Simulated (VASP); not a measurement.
Given:

```xyz
2
Lattice="3.9289 0.0000 0.0000 0.0000 4.0329 0.0000 0.0000 0.0000 4.0777" Properties=species:S:1:pos:R:3 pbc="T T T"
Tl     0.0000     0.0000     0.0000
Br     1.9913     2.0165     2.0389
```

Computed with PBE GGA, VASP's PBE PAW potentials (set 64) (plane waves; VASP 6.6.1). Numerical set-up: 400 eV cut-off, 6×6×6 Γ-centred mesh, Gaussian smearing of 0.050 eV, potentials Tl_d Br.

### Question
Give the stress tensor in GPa (positive for a compressed cell).

### Answer

```
1.09  0.00  0.00
0.00  0.43  0.00
0.00  0.00  0.16
```
The pressure is its mean diagonal, 0.56 GPa.

The compound is TlBr in the CsCl type structure. The cell was not relaxed at this level, atoms are displaced from their ideal sites.
